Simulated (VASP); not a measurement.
All values below come from RPBE GGA, VASP's PBE PAW potentials (set 64) (plane waves; VASP).

VASP input:

File KPOINTS:
```
Automatic mesh
0
Gamma
9 9 9
0 0 0
```

File POSCAR:
```
AlN
1.0
  0.0000000000   2.1900000000   2.1900000000
  2.1900000000   0.0000000000   2.1900000000
  2.1900000000   2.1900000000   0.0000000000
Al N
1 1
Cart
  0.0000000000   0.0000000000   0.0000000000
  1.0950000000   1.0950000000   1.0950000000
```

**INCAR**
```
ALGO=Normal   ! blocked Davidson
ENCUT=520
LREAL=.FALSE.
NELM=100   ! most electronic steps
LWAVE=.FALSE.
LCHARG=.FALSE.
EDIFFG=-0.01   ! ionic stop
GGA=RP
PREC=Accurate
SYSTEM=AlN
NSW=60   ! most ionic steps
EDIFF=1E-6
SIGMA=0.05
ISIF=3
IBRION=2   ! conjugate gradients
ISMEAR=0   ! Gaussian
LASPH=.TRUE.   ! aspherical one-centre terms
```

POTCAR, in this order: Al N (PBE.64 set). Program: vasp_std.

What VASP printed:

**OUTCAR**
```
 ion  position               nearest neighbor table
   1  0.000  0.000  0.000-   2 1.90   2 1.90   2 1.90   2 1.90
   2  0.250  0.250  0.250-   1 1.90   1 1.90   1 1.90   1 1.90
  LATTYP: Found a face centered cubic cell.
 ALAT       =     4.3800000000
 Subroutine PRICEL returns:
 Original cell was already a primitive cell.
 Subroutine GETGRP returns: Found 24 space group operations
The static configuration has the point symmetry T_d .
The dynamic configuration has the point symmetry T_d .
 Subroutine INISYM returns: Found 24 space group operations
 Subroutine IBZKPT returns following result:
 Found     35 irreducible k-points:

 Following reciprocal coordinates:
            Coordinates               Weight
  0.000000  0.000000  0.000000      1.000000
  0.111111  0.000000  0.000000      8.000000
  0.222222  0.000000  0.000000      8.000000
  0.333333  0.000000  0.000000      8.000000
  0.444444  0.000000  0.000000      8.000000
  0.111111  0.111111  0.000000      6.000000
  0.222222  0.111111  0.000000     24.000000
  0.333333  0.111111  0.000000     24.000000
  0.444444  0.111111  0.000000     24.000000
 -0.444444  0.111111  0.000000     24.000000
 -0.333333  0.111111  0.000000     24.000000
 -0.222222  0.111111  0.000000     24.000000
 -0.111111  0.111111  0.000000     12.000000
  0.222222  0.222222  0.000000      6.000000
  0.333333  0.222222  0.000000     24.000000
  0.444444  0.222222  0.000000     24.000000
 -0.444444  0.222222  0.000000     24.000000
 -0.333333  0.222222  0.000000     24.000000
 -0.222222  0.222222  0.000000     12.000000
  0.333333  0.333333  0.000000      6.000000
  0.444444  0.333333  0.000000     24.000000
 -0.444444  0.333333  0.000000     24.000000
 -0.333333  0.333333  0.000000     12.000000
  0.444444  0.444444  0.000000      6.000000
...
```

### OSZICAR
```
       N       E                     dE             d eps       ncg     rms          rms(c)
DAV:   1     0.116133411422E+02    0.11613E+02   -0.41483E+03   560   0.835E+02
DAV:   2    -0.159064480282E+02   -0.27520E+02   -0.26905E+02   760   0.144E+02
DAV:   3    -0.164191019661E+02   -0.51265E+00   -0.51265E+00   632   0.259E+01
DAV:   4    -0.164206625865E+02   -0.15606E-02   -0.15606E-02   880   0.138E+00
DAV:   5    -0.164206647349E+02   -0.21484E-05   -0.21484E-05   624   0.394E-02    0.872E+00
DAV:   6    -0.141148250450E+02    0.23058E+01   -0.13015E+01   592   0.233E+01    0.311E+00
DAV:   7    -0.141169218054E+02   -0.20968E-02   -0.11620E-01   592   0.348E+00    0.213E+00
DAV:   8    -0.141210670940E+02   -0.41453E-02   -0.24399E-02   608   0.207E+00    0.446E-01
DAV:   9    -0.141207057097E+02    0.36138E-03   -0.98257E-04   792   0.248E-01    0.232E-01
DAV:  10    -0.141208978584E+02   -0.19215E-03   -0.59565E-04   600   0.207E-01    0.488E-02
DAV:  11    -0.141208935624E+02    0.42960E-05   -0.30374E-05   696   0.399E-02    0.230E-02
DAV:  12    -0.141208939929E+02   -0.43048E-06   -0.41570E-06   600   0.192E-02
   1 F= -.14120894E+02 E0= -.14120894E+02  d E =-.141209E+02
       N       E                     dE             d eps       ncg     rms          rms(c)
DAV:   1    -0.142002709979E+02   -0.79377E-01   -0.19050E+00   560   0.125E+01    0.190E+00
DAV:   2    -0.141250653635E+02    0.75206E-01   -0.45916E-01   576   0.451E+00    0.435E-01
DAV:   3    -0.141245954009E+02    0.46996E-03   -0.50077E-03   648   0.772E-01    0.156E-01
DAV:   4    -0.141242094584E+02    0.38594E-03   -0.23958E-04   728   0.146E-01    0.649E-02
DAV:   5    -0.141241574968E+02    0.51962E-04   -0.57598E-05   584   0.719E-02    0.365E-02
DAV:   6    -0.141241569948E+02    0.50194E-06   -0.81524E-07   616   0.869E-03
   2 F= -.14124157E+02 E0= -.14124157E+02  d E =-.326300E-02
       N       E                     dE             d eps       ncg     rms          rms(c)
DAV:   1    -0.141493188103E+02   -0.25161E-01   -0.41450E-01   560   0.594E+00    0.884E-01
DAV:   2    -0.141332119238E+02    0.16107E-01   -0.94456E-02   576   0.205E+00    0.215E-01
DAV:   3    -0.141330981322E+02    0.11379E-03   -0.12562E-03   648   0.381E-01    0.745E-02
DAV:   4    -0.141330196071E+02    0.78525E-04   -0.48284E-05   728   0.659E-02    0.352E-02
DAV:   5    -0.141330090170E+02    0.10590E-04   -0.13821E-05   584   0.364E-02    0.173E-02
DAV:   6    -0.141330093002E+02   -0.28320E-06   -0.14180E-07   312   0.406E-03
   3 F= -.14133009E+02 E0= -.14133009E+02  d E =-.121153E-01
```

File OUTCAR:
```
------------------------ aborting loop because EDIFF is reached ----------------------------------------
  FORCE on cell =-STRESS in cart. coord.  units (eV):
  Direction    XX          YY          ZZ          XY          YZ          ZX
  --------------------------------------------------------------------------------------
  Total       -0.0011874     -0.0011874     -0.0011874      0.0000000      0.0000000     -0.0000000
  in kB       -0.0878180     -0.0878180     -0.0878180      0.0000000      0.0000000     -0.0000000
  external PRESSURE =      -0.0878180 kB  Pullay stress =       0.0000000 kB
  volume of cell :       21.66
      direct lattice vectors                 reciprocal lattice vectors
     0.000000000  2.212554694  2.212554694    -0.225983114  0.225983114  0.225983114
     2.212554694 -0.000000000  2.212554694     0.225983114 -0.225983114  0.225983114
     2.212554694  2.212554694  0.000000000     0.225983114  0.225983114 -0.225983114
  FREE ENERGIE OF THE ION-ELECTRON SYSTEM (eV)
  ---------------------------------------------------
  free  energy   TOTEN  =       -14.1330093002 eV

  energy  without entropy=      -14.1330093002  energy(sigma->0) =      -14.13300930

 reached required accuracy - stopping structural energy minimisation
```
(Selected blocks of OUTCAR.)

File CONTCAR:
```
AlN
   1.00000000000000
     0.0000000000000000    2.2125546941399681    2.2125546941399681
     2.2125546941399681   -0.0000000000000000    2.2125546941399681
     2.2125546941399681    2.2125546941399681    0.0000000000000000
  Al              N
     1     1
Direct
     0.0000000000000000    0.0000000000000000    0.0000000000000000
     0.2500000000000000    0.2500000000000000    0.2500000000000000
```

OUTCAR:
```
 val. band max:        5.7208731048   @ k =   0.0000   0.0000   0.0000

 cond. band min:       9.2398977711   @ k =   0.4444   0.4444   0.0000


 Fermi energy:         5.9567905157

 k-point     1 :       0.0000    0.0000    0.0000
  band No.  band energies     occupation
      1      -9.0791      2.00000
      2       5.7209      2.00000
      3       5.7209      2.00000
      4       5.7209      2.00000
      5       9.6142      0.00000
      6      18.0067      0.00000
      7      18.0067      0.00000
      8      18.0067      0.00000

 k-point     2 :       0.1111    0.0000    0.0000
  band No.  band energies     occupation
      1      -8.9089      2.00000
      2       4.7560      2.00000
      3       5.6590      2.00000
      4       5.6590      2.00000
      5      10.4112      0.00000
      6      17.5446      0.00000
      7      18.1558      0.00000
      8      18.1558      0.00000

 k-point     3 :       0.2222    0.0000    0.0000
  band No.  band energies     occupation
      1      -8.4328      2.00000
      2       2.9812      2.00000
      3       5.5111      2.00000
      4       5.5111      2.00000
      5      11.6461      0.00000
      6      16.6562      0.00000
      7      17.9841      0.00000
      8      17.9841      0.00000

 k-point     4 :       0.3333    0.0000    0.0000
  band No.  band energies     occupation
      1      -7.7812      2.00000
      2       1.2961      2.00000
      3       5.3565      2.00000
      4       5.3565      2.00000
      5      12.4642      0.00000
      6      15.8912      0.00000
      7      17.2579      0.00000
      8      17.2579      0.00000

 k-point     5 :       0.4444    0.0000    0.0000
  band No.  band energies     occupation
      1      -7.2531      2.00000
      2       0.2138      2.00000
      3       5.2623      2.00000
      4       5.2623      2.00000
      5      12.8023      0.00000
      6      15.4432      0.00000
      7      16.7633      0.00000
...
```

Energy and stress use the plane-wave basis of the starting cell. The 9×9×9 mesh has no point at X, where the conduction band of zinc blende AlN has its minimum. The printed minimum is only the lowest mesh point near X, so the gap read from it is too wide.

The compound is AlN in the zinc blende structure, a metastable form; wurtzite is the usual one. This run relaxes it. Symmetry was kept, so distortions that lower it aren't found.
